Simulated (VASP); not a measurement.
An input for Quantum ESPRESSO's pw.x (written as the equivalent of a VASP run, and not itself run):

```
&CONTROL
  calculation = 'scf'
  pseudo_dir = './pseudo'
  outdir = './out'
  tprnfor = .true.
  tstress = .true.
/
&SYSTEM
  ibrav = 0
  nat = 2
  ntyp = 1
  ecutwfc = 84
  occupations = 'smearing'
  smearing = 'fermi-dirac'
  degauss = 0.009996
  input_dft = 'pbe'
  noncolin = .true.
  lspinorb = .true.
/
&ELECTRONS
  conv_thr = 7.3e-08
  electron_maxstep = 100
/
ATOMIC_SPECIES
  Tc 97.907 Tc.upf
CELL_PARAMETERS angstrom
     2.7431480    0.0000000    0.0000000
    -1.3715740    2.3756360    0.0000000
     0.0000000    0.0000000    4.4054480
ATOMIC_POSITIONS crystal
  Tc   0.3333330  0.6666670  0.2500000
  Tc   0.6666670  0.3333330  0.7500000
K_POINTS automatic
  11 11 6 0 0 0
```

Question: Write the VASP files for the same calculation (PBE+SOC).

Answer: Several could match; the one computed here: 
KPOINTS:
```
Automatic mesh
0
Gamma
11 11 6
0 0 0
```

POSCAR:
```
Tc
1
    2.7431480000     0.0000000000     0.0000000000
   -1.3715740000     2.3756360000     0.0000000000
    0.0000000000     0.0000000000     4.4054480000
Tc
2
Direct
  0.3333330000   0.6666670000   0.2500000000
  0.6666670000   0.3333330000   0.7500000000
```

### INCAR
```
# general
SYSTEM       =Tc
PREC         =Accurate
ENCUT        =300
LREAL        =F
LASPH        =T

# electronic loop
EDIFF        =1E-6
NELM         =100
ALGO         =Normal
LMAXMIX      =4

# smearing
ISMEAR       =-1
SIGMA        =0.136

# functional
GGA          =PE
GGA_COMPAT   =F

# spin
MAGMOM       =6*0.0
LSORBIT      =T
LNONCOLLINEAR=T

# ions
ISIF         =2

# output
LWAVE        =F
LCHARG       =F
LORBIT       =11
```

POTCAR, in this order: Tc_pv (PBE.64 set). Program: vasp_ncl.

The two are equivalent in intent, not identical: the potentials are each code's own (VASP's PAW set, PseudoDojo norm-conserving files, fully relativistic, in pw.x), so ENCUT and ecutwfc are chosen apart and not converted; conv_thr bounds pw.x's estimated SCF error, while EDIFF bounds the energy change between steps.

The structure comes from a computed database's Tc entry; how it stands against other phases isn't given here. The cell was not relaxed at this level. The run is one of a series of settings (GGA_COMPAT = .FALSE., LNONCOLLINEAR = .TRUE., LSORBIT = .TRUE., MAGMOM = 0.0 0.0 0.0 0.0 0.0 0.0, program vasp_ncl against the base run), some of them coarse on purpose.
